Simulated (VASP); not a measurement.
OSZICAR of a VASP run on La₂O₃ (a-type):

OSZICAR:
```
...
RMM:  22    -0.359771144283E+00   -0.41322E-06   -0.14650E-06  7084   0.876E-04    0.304E-05
RMM:  23    -0.359771332047E+00   -0.18776E-06   -0.13099E-06  7511   0.829E-04    0.229E-05
RMM:  24    -0.359771417247E+00   -0.85199E-07   -0.11525E-06  7416   0.818E-04    0.178E-05
RMM:  25    -0.359771477102E+00   -0.59855E-07   -0.10497E-06  7478   0.793E-04    0.163E-05
RMM:  26    -0.359771496806E+00   -0.19704E-07   -0.93074E-07  7480   0.779E-04    0.164E-05
RMM:  27    -0.359771472282E+00    0.24524E-07   -0.85435E-07  7450   0.767E-04    0.211E-05
RMM:  28    -0.359771535766E+00   -0.63484E-07   -0.77326E-07  7399   0.756E-04    0.164E-05
RMM:  29    -0.359771651365E+00   -0.11560E-06   -0.70239E-07  7424   0.750E-04    0.924E-06
RMM:  30    -0.359771681075E+00   -0.29710E-07   -0.63212E-07  7483   0.741E-04    0.815E-06
RMM:  31    -0.359771684380E+00   -0.33053E-08   -0.57970E-07  7415   0.735E-04    0.103E-05
RMM:  32    -0.359771686697E+00   -0.23175E-08   -0.51396E-07  7436   0.728E-04    0.120E-05
RMM:  33    -0.359771685433E+00    0.12648E-08   -0.47626E-07  7363   0.723E-04    0.140E-05
RMM:  34    -0.359771685072E+00    0.36075E-09   -0.42508E-07  7463   0.718E-04    0.146E-05
RMM:  35    -0.359771686149E+00   -0.10777E-08   -0.39204E-07  7421   0.714E-04    0.156E-05
RMM:  36    -0.359771686586E+00   -0.43665E-09   -0.35282E-07  7368   0.710E-04    0.170E-05
RMM:  37    -0.359771686935E+00   -0.34896E-09   -0.33230E-07  7391   0.707E-04    0.180E-05
RMM:  38    -0.359771686626E+00    0.30889E-09   -0.29350E-07  7353   0.703E-04    0.190E-05
RMM:  39    -0.359771686763E+00   -0.13703E-09   -0.28423E-07  7364   0.701E-04    0.199E-05
 Linear response progress:
  Degree of freedom:   4/  6
       N       E                     dE             d eps       ncg     rms          rms(c)
RMM:   1    -0.374564209175E+00   -0.37456E+00    0.19349E-01  3083   0.299E+00
RMM:   2    -0.366143375338E+00    0.84208E-02   -0.12229E-02  2442   0.954E-01    0.116E-01
RMM:   3    -0.368157947964E+00   -0.20146E-02   -0.49785E-03  2280   0.326E-01    0.605E-02
RMM:   4    -0.369152830054E+00   -0.99488E-03   -0.13127E-03  2434   0.292E-01    0.207E-02
RMM:   5    -0.369233036600E+00   -0.80207E-04   -0.63632E-04  3043   0.883E-02    0.145E-02
RMM:   6    -0.369206926205E+00    0.26110E-04   -0.10790E-04  2930   0.444E-02    0.793E-03
RMM:   7    -0.369224822509E+00   -0.17896E-04   -0.68436E-05  3128   0.252E-02    0.343E-03
RMM:   8    -0.369232624331E+00   -0.78018E-05   -0.24612E-05  3348   0.143E-02    0.191E-03
RMM:   9    -0.369230426330E+00    0.21980E-05   -0.14880E-05  3273   0.850E-03    0.435E-04
RMM:  10    -0.369230169413E+00    0.25692E-06   -0.87605E-06  3458   0.512E-03    0.386E-04
RMM:  11    -0.369230554114E+00   -0.38470E-06   -0.58881E-06  3357   0.334E-03    0.178E-04
RMM:  12    -0.369228967042E+00    0.15871E-05   -0.42390E-06  3377   0.221E-03    0.825E-05
RMM:  13    -0.369229274258E+00   -0.30722E-06   -0.29958E-06  3369   0.158E-03    0.841E-05
RMM:  14    -0.369229158826E+00    0.11543E-06   -0.21315E-06  3388   0.121E-03    0.400E-05
RMM:  15    -0.369229132496E+00    0.26330E-07   -0.17282E-06  3367   0.102E-03    0.823E-06
RMM:  16    -0.369229111030E+00    0.21465E-07   -0.10985E-06  3393   0.878E-04    0.350E-05
RMM:  17    -0.369229108314E+00    0.27164E-08   -0.74623E-07  3302   0.801E-04    0.152E-05
RMM:  18    -0.369229036665E+00    0.71649E-07   -0.65551E-07  3356   0.736E-04    0.393E-06
RMM:  19    -0.369229031525E+00    0.51401E-08   -0.40829E-07  3341   0.698E-04    0.114E-05
RMM:  20    -0.369228991387E+00    0.40137E-07   -0.23881E-07  3298   0.671E-04    0.630E-06
RMM:  21    -0.369228988914E+00    0.24730E-08   -0.20742E-07  3315   0.651E-04    0.353E-06
RMM:  22    -0.369228973288E+00    0.15627E-07   -0.11267E-07  3304   0.637E-04    0.106E-06
RMM:  23    -0.369228963899E+00    0.93887E-08   -0.11879E-07  3311   0.629E-04    0.906E-07
RMM:  24    -0.369228970349E+00   -0.64494E-08   -0.14733E-08  3278   0.620E-04    0.401E-06
 Linear response progress:
  Degree of freedom:   5/  6
       N       E                     dE             d eps       ncg     rms          rms(c)
RMM:   1    -0.379804073507E+00   -0.37980E+00    0.11143E-01 11663   0.383E+00
RMM:   2    -0.357365652785E+00    0.22438E-01   -0.25344E-02  7886   0.136E+00    0.178E-01
RMM:   3    -0.361082127886E+00   -0.37165E-02   -0.12554E-02 10224   0.431E-01    0.960E-02
RMM:   4    -0.362551886089E+00   -0.14698E-02   -0.16951E-03  9797   0.247E-01    0.278E-02
RMM:   5    -0.362852788743E+00   -0.30090E-03   -0.51098E-04 11945   0.898E-02    0.146E-02
RMM:   6    -0.362947502483E+00   -0.94714E-04   -0.13400E-04 11822   0.490E-02    0.401E-03
RMM:   7    -0.362940069743E+00    0.74327E-05   -0.13325E-04 12958   0.279E-02    0.336E-03
RMM:   8    -0.362968575692E+00   -0.28506E-04   -0.87596E-05 11799   0.200E-02    0.127E-03
RMM:   9    -0.362959100414E+00    0.94753E-05   -0.53583E-05 12576   0.129E-02    0.678E-04
RMM:  10    -0.362964775438E+00   -0.56750E-05   -0.42244E-05 12884   0.918E-03    0.604E-04
RMM:  11    -0.362964823338E+00   -0.47900E-07   -0.27549E-05 12948   0.679E-03    0.402E-04
RMM:  12    -0.362968782054E+00   -0.39587E-05   -0.23076E-05 12378   0.551E-03    0.255E-04
RMM:  13    -0.362968245616E+00    0.53644E-06   -0.17400E-05 12848   0.434E-03    0.737E-05
RMM:  14    -0.362968487291E+00   -0.24167E-06   -0.15352E-05 12895   0.366E-03    0.910E-05
RMM:  15    -0.362968155692E+00    0.33160E-06   -0.12639E-05 12806   0.316E-03    0.433E-05
RMM:  16    -0.362968064490E+00    0.91202E-07   -0.11632E-05 12863   0.282E-03    0.664E-05
RMM:  17    -0.362968048498E+00    0.15991E-07   -0.10302E-05 12638   0.257E-03    0.586E-05
RMM:  18    -0.362968007096E+00    0.41402E-07   -0.96883E-06 12626   0.237E-03    0.150E-04
RMM:  19    -0.362967661767E+00    0.34533E-06   -0.87883E-06 12527   0.223E-03    0.110E-04
RMM:  20    -0.362967526091E+00    0.13568E-06   -0.84745E-06 12648   0.209E-03    0.704E-05
RMM:  21    -0.362967505296E+00    0.20795E-07   -0.78438E-06 12530   0.201E-03    0.859E-05
RMM:  22    -0.362967539457E+00   -0.34160E-07   -0.75202E-06 12708   0.191E-03    0.114E-04
RMM:  23    -0.362967391971E+00    0.14749E-06   -0.70571E-06 12410   0.185E-03    0.106E-04
RMM:  24    -0.362967266459E+00    0.12551E-06   -0.68358E-06 12265   0.180E-03    0.232E-05
RMM:  25    -0.362967359603E+00   -0.93144E-07   -0.64828E-06 12564   0.173E-03    0.234E-05
RMM:  26    -0.362967388152E+00   -0.28549E-07   -0.62442E-06 12522   0.168E-03    0.273E-05
RMM:  27    -0.362967429686E+00   -0.41534E-07   -0.59644E-06 12524   0.164E-03    0.279E-05
RMM:  28    -0.362967441640E+00   -0.11954E-07   -0.57716E-06 12590   0.160E-03    0.303E-05
RMM:  29    -0.362967412777E+00    0.28863E-07   -0.55279E-06 12498   0.157E-03    0.292E-05
 Linear response progress:
  Degree of freedom:   6/  6
       N       E                     dE             d eps       ncg     rms          rms(c)
RMM:   1    -0.386993750232E+00   -0.38699E+00    0.11683E-01  3196   0.367E+00
RMM:   2    -0.366075822608E+00    0.20918E-01   -0.22422E-02  2276   0.131E+00    0.172E-01
RMM:   3    -0.369307205494E+00   -0.32314E-02   -0.99182E-03  2211   0.474E-01    0.899E-02
RMM:   4    -0.370505784500E+00   -0.11986E-02   -0.20242E-03  2484   0.354E-01    0.276E-02
RMM:   5    -0.370749212166E+00   -0.24343E-03   -0.89348E-04  3053   0.117E-01    0.177E-02
RMM:   6    -0.370788922709E+00   -0.39711E-04   -0.19346E-04  2939   0.668E-02    0.852E-03
RMM:   7    -0.370859410205E+00   -0.70487E-04   -0.10992E-04  3222   0.367E-02    0.532E-03
RMM:   8    -0.370868031020E+00   -0.86208E-05   -0.27217E-05  3397   0.218E-02    0.336E-03
RMM:   9    -0.370870805522E+00   -0.27745E-05   -0.11769E-05  3402   0.128E-02    0.139E-03
RMM:  10    -0.370871415190E+00   -0.60967E-06   -0.41670E-06  3471   0.792E-03    0.549E-04
RMM:  11    -0.370872681491E+00   -0.12663E-05   -0.10074E-06  3426   0.517E-03    0.241E-04
RMM:  12    -0.370872558623E+00    0.12287E-06   -0.15629E-06  3470   0.338E-03    0.169E-04
RMM:  13    -0.370872691451E+00   -0.13283E-06   -0.15638E-06  3407   0.245E-03    0.917E-05
RMM:  14    -0.370872578356E+00    0.11310E-06   -0.88197E-07  3469   0.179E-03    0.103E-04
RMM:  15    -0.370872605617E+00   -0.27261E-07   -0.40173E-07  3383   0.149E-03    0.222E-05
RMM:  16    -0.370872502501E+00    0.10312E-06   -0.76779E-07  3433   0.126E-03    0.192E-05
RMM:  17    -0.370872620045E+00   -0.11754E-06   -0.40979E-07  3402   0.113E-03    0.422E-05
RMM:  18    -0.370872586018E+00    0.34027E-07   -0.54734E-07  3375   0.104E-03    0.917E-06
RMM:  19    -0.370872614519E+00   -0.28501E-07   -0.30757E-07  3396   0.968E-04    0.172E-05
RMM:  20    -0.370872617104E+00   -0.25850E-08   -0.39096E-07  3383   0.921E-04    0.262E-05
RMM:  21    -0.370872601837E+00    0.15267E-07   -0.22364E-07  3333   0.893E-04    0.584E-05
RMM:  22    -0.370872592266E+00    0.95708E-08   -0.26635E-07  3392   0.867E-04    0.616E-05
RMM:  23    -0.370872559142E+00    0.33124E-07   -0.13929E-07  3297   0.853E-04    0.555E-05
RMM:  24    -0.370872546653E+00    0.12490E-07   -0.16430E-07  3339   0.841E-04    0.473E-05
RMM:  25    -0.370872525422E+00    0.21231E-07   -0.77053E-08  3310   0.833E-04    0.366E-05
RMM:  26    -0.370872526865E+00   -0.14436E-08   -0.11742E-07  3333   0.827E-04    0.320E-05
RMM:  27    -0.370872541475E+00   -0.14609E-07   -0.46320E-08  3278   0.824E-04    0.253E-05
RMM:  28    -0.370872554674E+00   -0.13199E-07   -0.82970E-08  3272   0.821E-04    0.187E-05
RMM:  29    -0.370872560667E+00   -0.59931E-08   -0.42026E-08  3353   0.820E-04    0.162E-05
 Linear response finished
```

Which electronic solver shows in the log?

The lines are marked RMM, but they belong to the linear response (IBRION = 8), not to the ground state. The INCAR had ALGO = Normal, so the label doesn't point to ALGO = Fast or VeryFast.

Is the last value in the E column the total energy of the crystal?

No. It belongs to the response to moving an ion; the total energy of the cell is -45.90 eV. The linear response ran to its end, with EDIFF = 1E-8, NELM = 100 (LDA (Ceperley-Alder, Perdew-Zunger), plane waves, VASP's LDA PAW potentials (set 64)).

The compound is La2O3 in the a-type structure. It was relaxed first, which changed the volume by -6 %.
